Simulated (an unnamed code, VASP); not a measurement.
# LuGaP2 (CuAu-ordered zincblende type (invented)): VASP beside the unnamed code, part 3 of 3

Wanted: the spread between two codes on one cell, functional and k mesh. The cell is generated by rule, not measured, and may not be a known phase. The cell is taken from a series of runs on this material, whose earlier steps may have relaxed, scaled, displaced or heated it; both programs get it as it stands.

VASP 6.6.1 and the unnamed code.

So far: The structure; VASP: zone-centre phonons, PBEsol.

## (3) the unnamed code: zone-centre phonons, PBEsol

Level of this step: the unnamed code beside VASP: Kohn-Sham DFT, plane waves, PBEsol (unnamed code).

The unnamed code runs on its default PAW (the set named soft_2) files.

The same cell, functional and mesh now go to the unnamed code, which takes its cutoff from its data sets.

input.yaml reads:

```yaml
crystal:
  lattice:
    - [4.0135531213, 0.0, 0.0]
    - [0.0, 4.0135531213, 0.0]
    - [0.0, 0.0, 6.0043446833]
  atoms:
    - { symbol: Ga, position: [0.0, 0.0, 0.0] }
    - { symbol: Lu, position: [0.5, 0.5, 0.5] }
    - { symbol: P, position: [0.0, 0.5, 0.2197950961] }
    - { symbol: P, position: [0.5, 0.0, 0.7802049039] }
kpoints:
  mp_grid: { grid: [10, 10, 6] }
hamiltonian:
  xc: pbesol
scf:
  occupations: { method: fixed }
output:
  eigenvalues: true
phonons:
  method: dfpt
  dielectric: true
  rigid_motions: translations
```

The run is started by

```
dft run input.yaml --threads 2 --pin off --max-ram 5120MiB --backend cpu --events-out ev --progress --plain --runs-dir out
```

Numbers of over 12 decimals in the logs are rounded to 6 here.

What it wrote:

```text
Engine: dft, x86_64-unknown-linux-gnu
Pseudopotentials: kind: paw
Pseudopotential: Ga, paw, valence charge 13, recommended cutoff 420 eV (normal), Ga.paw
Pseudopotential: Lu, paw, valence charge 25, recommended cutoff 420 eV (normal), Lu.paw
Pseudopotential: P, paw, valence charge 5, recommended cutoff 420 eV (normal), P.paw
Functional definition: PBEsol
  exchange = pbesol_x
  correlation = pbesol_c
Crystal: 4 atoms, lattice volume = 96.722 Å³
Basis set: ecut = 420 eV, 1853 PW (Γ), exchange–correlation on 54×54×90 points (8 copies of the dense FFT grid, shifted against one another)
Bands: 29, of which v1, the nominal top of the filled ones, is band 24 counted from 1 (23 counted from 0)
Symmetry: 8 space group operations
k-points: 304 of 600 (irreducible under 1 space group operation, time reversal used)
Non-local potential: Ga, projectors of the file, l = 0: 2, l = 1: 2, l = 2: 3, l = 3: 1
Non-local potential: Lu, projectors of the file, l = 0: 3, l = 1: 2, l = 2: 2, l = 3: 3
Non-local potential: P, projectors of the file, l = 0: 2, l = 1: 2, l = 2: 2
PAW form: soft (Blöchl's): semilocal exchange-correlation on the pseudo side does not see the compensation charge
PAW frozen core: Ga, regenerated for the run's functional, and the local potential with it (the file was generated under x = pbe(κ = 0.804, μ = 0.219515), c = pbe(β = 0.066725))
PAW frozen core: Lu, regenerated for the run's functional, and the local potential with it (the file was generated under x = pbe(κ = 0.804, μ = 0.219515), c = pbe(β = 0.066725))
PAW frozen core: P, regenerated for the run's functional, and the local potential with it (the file was generated under x = pbe(κ = 0.804, μ = 0.219515), c = pbe(β = 0.066725))
PAW one-centre angular grid: Ga, 590 points (default); XC on 64 Gauss nodes
PAW one-centre angular grid: Lu, 590 points (default); XC on 64 Gauss nodes
PAW one-centre angular grid: P, 110 points (default); XC on 64 Gauss nodes
Initial density: superposition of atomic densities (neutral atoms: chi_scale 0, normalization atom), corrected by the library's trained network
Initial wavefunctions: pseudopotential atomic-orbital guess
Functional: x = pbesol(κ = 0.804, μ = 0.123457), c = pbesol(β = 0.046)
SCF iter   1: F=—  HF=-19836.953850 eV  |F-HF|=—  |Δ(HF+E_count)|=         —  Δρ=3.99e-3  dr2=2.04e-2  ethr=1.77e-3  ⟨swp⟩=5.1  Hψ=35539  notcnv=0  defer=742
preconditioner: auto → Resta (q_TF=auto, 2.428 Å⁻¹)  ε∞=6.9  [insulator: Δε(μ)=0.180 eV  Ē_g=9.859 eV  n_scr=20 (ndim 8)  ℏωp=23.9 eV  f_vac=0.026  ε∞_Penn≈6.9]
SCF iter   2: F=—  HF=-19836.948186 eV  |F-HF|=—  |Δ(HF+E_count)|=   5.66e-3  Δρ=1.87e-3  dr2=4.80e-3  ethr=4.25e-5  ⟨swp⟩=3.0  Hψ=19726  notcnv=0  defer=910
SCF iter   3: F=—  HF=-19836.947483 eV  |F-HF|=—  |Δ(HF+E_count)|=   7.03e-4  Δρ=5.94e-4  dr2=3.82e-4  ethr=9.99e-6  ⟨swp⟩=3.0  Hψ=14249  notcnv=0  defer=909
SCF iter   4: F=—  HF=-19836.947227 eV  |F-HF|=—  |Δ(HF+E_count)|=   2.56e-4  Δρ=3.49e-4  dr2=1.00e-4  ethr=7.97e-7  ⟨swp⟩=3.0  Hψ=21037  notcnv=0  defer=909
SCF iter   5: F=—  HF=-19836.947197 eV  |F-HF|=—  |Δ(HF+E_count)|=   3.01e-5  Δρ=1.57e-4  dr2=3.27e-5  ethr=2.09e-7  ⟨swp⟩=2.9  Hψ=19999  notcnv=0  defer=839
SCF iter   6: F=—  HF=-19836.947204 eV  |F-HF|=—  |Δ(HF+E_count)|=   7.33e-6  Δρ=5.30e-5  dr2=3.89e-6  ethr=6.81e-8  ⟨swp⟩=2.1  Hψ=14313  notcnv=0  defer=615
SCF iter   7: F=—  HF=-19836.947203 eV  |F-HF|=—  |Δ(HF+E_count)|=   1.25e-6  Δρ=2.63e-5  dr2=6.25e-7  ethr=8.11e-9  ⟨swp⟩=2.0  Hψ=15042  notcnv=0  defer=567
SCF iter   8: F=—  HF=-19836.947203 eV  |F-HF|=—  |Δ(HF+E_count)|=   3.59e-7  Δρ=7.10e-6  dr2=4.83e-8  ethr=1.30e-9  ⟨swp⟩=2.1  Hψ=15269  notcnv=0  defer=569
SCF iter   9: F=—  HF=-19836.947203 eV  |F-HF|=—  |Δ(HF+E_count)|=   5.82e-8  Δρ=2.06e-6  dr2=5.33e-9  ethr=1.01e-10  ⟨swp⟩=2.0  Hψ=15746  notcnv=0  defer=570
SCF iter  10: F=—  HF=-19836.947203 eV  |F-HF|=—  |Δ(HF+E_count)|=   4.31e-9  Δρ=3.89e-7  dr2=2.64e-10  ethr=1.11e-11  ⟨swp⟩=2.0  Hψ=14384  notcnv=0  defer=570
SCF iter  11: F=-19836.947203 eV  HF=-19836.947203 eV  |F-HF|=2.18e-11  |Δ(HF+E_count)|=  1.38e-10  Δρ=1.77e-7  dr2=5.04e-11  ethr=1.00e-12  ⟨swp⟩=16.8  Hψ=80141  notcnv=0
SCF 1 converged in 11 iterations: F = -19836.947203 eV  dr2 = 5.04e-11
  greatest PAW one-centre occupation: 0.998 electrons in one spin orbital (limit 2), on the Lu atom at site 1 (counted from 0), in its partial waves of l = 0
NSCF: frozen V_eff on 44 k-points
DFPT response loops at Γ: preconditioner auto → Resta (q_TF=auto, 2.428 Å⁻¹)  ε∞=16.2 (no band partly filled); β = 1.00, the filter's whole step (`scf.mixing.beta` (0.50) is not read by the response loops at its default; to damp them type it under 1.00, their step now; it binds the ground state too); Broyden in place of MSR1
── the response to a field inside a basis, on 14×14×10 k-points: an SCF that follows is theirs, and a resumed run solves both again ──
Bands: 25, of which v1, the nominal top of the filled ones, is band 24 counted from 1 (23 counted from 0)
k-points: 140 of 1960 (time reversal used)
Initial density: handed on by an earlier stage of this run
Initial wavefunctions: pseudopotential atomic-orbital guess (no wavefunctions were taken with the density)
Eigensolver: Dense (140 Hₖ)
SCF iter   1: F=—  HF=-19836.936852 eV  |F-HF|=—  |Δ(HF+E_count)|=         —  Δρ=1.38e-4  dr2=6.46e-6  ethr=1.00e-1
preconditioner: auto → Resta (q_TF=auto, 2.428 Å⁻¹)  ε∞=9.2  [insulator: Δε(μ)=0.342 eV  Ē_g=8.336 eV  n_scr=20 (ndim 8)  ℏωp=23.9 eV  f_vac=0.024  ε∞_Penn≈9.2]
SCF iter   2: F=—  HF=-19836.936853 eV  |F-HF|=—  |Δ(HF+E_count)|=   1.17e-6  Δρ=1.14e-4  dr2=5.77e-6  ethr=1.35e-8
SCF iter   3: F=—  HF=-19836.936854 eV  |F-HF|=—  |Δ(HF+E_count)|=   8.99e-7  Δρ=3.16e-5  dr2=5.49e-7  ethr=1.20e-8
SCF iter   4: F=—  HF=-19836.936853 eV  |F-HF|=—  |Δ(HF+E_count)|=   1.15e-6  Δρ=9.78e-6  dr2=6.25e-8  ethr=1.14e-9
SCF iter   5: F=-19836.936853 eV  HF=-19836.936853 eV  |F-HF|=2.09e-8  |Δ(HF+E_count)|=   9.24e-8  Δρ=4.54e-6  dr2=1.47e-8  ethr=1.30e-10
SCF 1 converged in 5 iterations: F = -19836.936853 eV  dr2 = 1.47e-8
DFPT response loops at Γ: preconditioner auto → Resta (q_TF=auto, 2.428 Å⁻¹)  ε∞=13.2 (no band partly filled); β = 1.00, the filter's whole step (`scf.mixing.beta` (0.50) is not read by the response loops at its default; to damp them type it under 1.00, their step now; it binds the ground state too); Broyden in place of MSR1
WARN: field response: inside a basis, on 14×14×10 points, no mesh in reach settles it: take ε∞, Z* and everything formed from them with what they may err, as stated (eps_inf_uncertainty, zstar_uncertainty_e), and compare with field_mesh: kpoints on a denser kpoints.mp_grid
WARN: field response: ε∞ stands inside a basis, on 14×14×10 points; the force constants stand on the 10×10×6 k-mesh, whose period is 11.46 times the interband length at k = (0.0000, 0.0000, 0.0000), direct gap 1.113 eV, under 14: take them and everything formed from them as unconverged, and compare with a denser kpoints.mp_grid
SCF converged after 11 iterations
Free energy (F): -19836.947203 eV
Harris-Foulkes:  -19836.947203 eV  (|F-HF|=2.18e-11)
Internal energy: -19836.947203 eV  (E = F + TS)
E sigma→0 (E₀):  -19836.947203 eV
Fermi energy:    7.515081 eV
--- Per-component energies (eV) ---
  E_band       = -176.316111
  E_kinetic    = 675.884581
  E_local      = -10289.966192  (includes V_loc(G=0)·N_el)
  E_nonlocal   = 1077.963848
  E_hartree    = 4438.336670
  E_xc         = -406.871224
  E_vxc        = -436.784651  (∫ρ·V_xc dr)
  E_paw        = -10314.786599  (= ΣΔE_a)
  E_vpaw       = -80.086806  (= ΣTr[D̂ρ^β])
  E_aug_tail   = -0.000074  (compensation charges beyond the density's cutoff)
  E_ewald      = -5019.655550
  E_core_change = 2.147338  (= ΣΔE_core)
  E_smearing   = -0.000000  (= −TS)
  E_closure    = -0.000000  (closes the sum)
  Σ components = -19836.947203   (vs F -19836.947203, Δ=0.00e0)
--- Band table (eV; the first three rows and the last of 304) ---
  k-point 0: bands = [... 20 lower, 5.8798, 6.5053, 6.8827, 6.8827, 7.9956, 8.8153, 10.9116, 11.7285, ... 1 higher]
  k-point 1: bands = [... 20 lower, 5.7703, 6.2133, 7.0590, 7.0590, 8.2615, 8.9734, 11.1070, 11.7361, ... 1 higher]
  k-point 2: bands = [... 20 lower, 5.6092, 5.6602, 7.3677, 7.3677, 8.9265, 9.3835, 10.8402, 11.3122, ... 1 higher]
  k-point 303: bands = [... 20 lower, 5.4800, 5.5908, 5.5908, 5.7977, 9.5802, 9.5802, 10.2546, 11.8550, ... 1 higher]
--- Phonons (Γ-DFPT): 7 representative perturbations + reference, on 304 of 600 k-points (Σ response iterations 27) ---
  k mesh reduced under 1 symmetry operation, with k and −k counted as one. Each operation leaves every solved perturbation unchanged. A smaller set is not considered because the run solves the response to a homogeneous field
  ASR residual: 5.674e-5 → 0.000e0 eV/Å²; symmetrization residual: 2.799e-5 eV/Å²
  ASR residual per site (eV/Å²): 3.49e-5 5.67e-5 2.91e-5 2.91e-5
  Γ frequencies (cm⁻¹): 0.00 0.00 0.00 57.43 57.43 189.37 277.69 277.69 284.39 284.39 308.33 338.07
  ε∞ (high-frequency dielectric tensor):
        9.919604     0.000000    -0.000000
        0.000000     9.919604     0.000000
       -0.000000     0.000000    10.006673
  ε⁰ (static dielectric tensor: ions relaxed, cell fixed):
       13.163133    -0.000000     0.000000
       -0.000000    13.163133     0.000000
        0.000000     0.000000    13.732738
  ε⁰ − ε∞ (ionic part):
        3.243528    -0.000000     0.000000
       -0.000000     3.243528     0.000000
        0.000000     0.000000     3.726065
  softest optical mode at Γ: 57.43 cm⁻¹; the repairs (sum rule, projections) moved no ω² at Γ by more than (1.79 cm⁻¹)²
  Born effective charges Z* (e; rows j = field, columns β = displacement):
    site 0:
         2.66494    0.00000    0.00000
         0.00000    2.66494    0.00000
         0.00000    0.00000    2.52101
    site 1:
         2.06824    0.00000    0.00000
         0.00000    2.06824    0.00000
        -0.00000    0.00000    3.26574
    site 2:
        -2.16606    0.00000   -0.00000
         0.00000   -2.56711    0.00000
         0.00000    0.00000   -2.89337
    site 3:
        -2.56711    0.00000   -0.00000
         0.00000   -2.16606    0.00000
        -0.00000    0.00000   -2.89337
  Z* charge neutrality: 6.269e-3 e pre-enforcement
  solved inside a basis spanned on kpoints, on 14×14×10 k-points, which do not settle them: ε∞ is read to err by 9.7e-2, Z* by 3.7e-2 e (field_mesh: kpoints solves on kpoints); Z* is corrected for what the basis lacks
  optical modes at Γ without the LO–TO term, one row a degenerate level:
      ω (cm⁻¹)  modes    IR ((D/Å)²/amu)
         57.43      2             0.0346
        189.37      1             0.0503
        277.69      2             7.0360
[...]
optical modes at Γ + LO–TO along q̂ = [1.0000, 0.0000, 0.0000]:
      ω (cm⁻¹)  modes    IR ((D/Å)²/amu)
[...]
optical modes at Γ + LO–TO along q̂ = [0.0000, 1.0000, 0.0000]:
      ω (cm⁻¹)  modes    IR ((D/Å)²/amu)
[...]
323.96      1            11.2594
        338.07      1             0.0000
  optical modes at Γ + LO–TO along q̂ = [0.0000, 0.0000, 1.0000]:
      ω (cm⁻¹)  modes    IR ((D/Å)²/amu)
         57.43      2             0.0346
        189.56      1             0.0198
        277.69      2             7.0360
        284.39      2            15.5641
        338.07      1             0.0000
        360.85      1            15.9606
```

Run time: 2.9 min. Hardware: 2 threads of AMD EPYC 9R45 (Zen 5), shared host; peak memory 3.6 GiB.

## (4) Comparison

Known differences besides the potentials themselves: fixed occupations in the unnamed code, narrow Gaussian smearing in VASP; VASP's response is taken on the typed mesh, the unnamed code refines its own for the field response alone; the data sets hold 48 valence electrons in the unnamed code (on its default PAW (the set named soft_2) files) and 32 in VASP; the cutoff is 420 eV in the unnamed code and 500 eV in VASP; the unnamed code makes its cores anew for this functional, VASP keeps those of its PBE data sets; VASP's log repeats an internal error in its field response. Total energies have different zeros and are not compared.

Compared:

```
                                     quantity  unnamed  VASP  difference
                                        ε∞ xx    9.92  10.07     -1.50 %
                                        ε∞ yy    9.92  10.07     -1.50 %
                                        ε∞ zz   10.01   9.81     +2.01 %
Born charge of Ga1 (mean of the diagonal) (e)    2.62   2.63       -0.01
Born charge of Lu2 (mean of the diagonal) (e)    2.47   2.52       -0.05
 Born charge of P3 (mean of the diagonal) (e)   -2.54  -2.57       +0.03
                   optical mode 1 to 2 (cm⁻¹)    57.4   56.5     +1.72 %
                        optical mode 3 (cm⁻¹)   189.4  190.6     -0.63 %
                   optical mode 4 to 5 (cm⁻¹)   277.7  279.5     -0.65 %
                   optical mode 6 to 7 (cm⁻¹)   284.4  282.1     +0.83 %
                        optical mode 8 (cm⁻¹)   308.3  308.8     -0.14 %
                        optical mode 9 (cm⁻¹)   338.1  340.6     -0.75 %
```

Modes are paired by rising frequency, not by their patterns, so a pair may set unlike modes beside each other; they are those without the splitting of longitudinal modes.

## (5) What came out

* r.m.s. difference of the optical zone-centre modes, each program's sorted by frequency (zone-centre phonons, PBEsol): 1.8 cm⁻¹
* difference in ε∞ zz (zone-centre phonons, PBEsol): +2.0 %

In words: The r.m.s. difference of the optical zone-centre modes, each program's sorted by frequency is 1.8 cm⁻¹ (zone-centre phonons, PBEsol). The data sets hold unlike numbers of valence electrons (48 in the unnamed code and 32 in VASP), so part of the differences may come from the potentials. Among the rows given in per cent, the largest difference of the zone-centre phonons, PBEsol pair is in ε∞ zz, +2.0 %. Such differences can come from data sets, numerical settings and the points named under the comparisons, not from the functional's error against experiment.

[Lines on the potential files, build, host, timing and source positions are cut from VASP's logs without a mark.]

[Logs are printed without paths, hosts, clocks, repeated set-up lines and the standing remarks that a program may print on its own settings, such as how far it seeks lower states.]

[Hosts, paths, dates, database ids (printed as entryN), source tags and the programs' standing remarks are cut or masked in the printed files.]

[VASP runs that did not converge can be left out without a line of their own.]
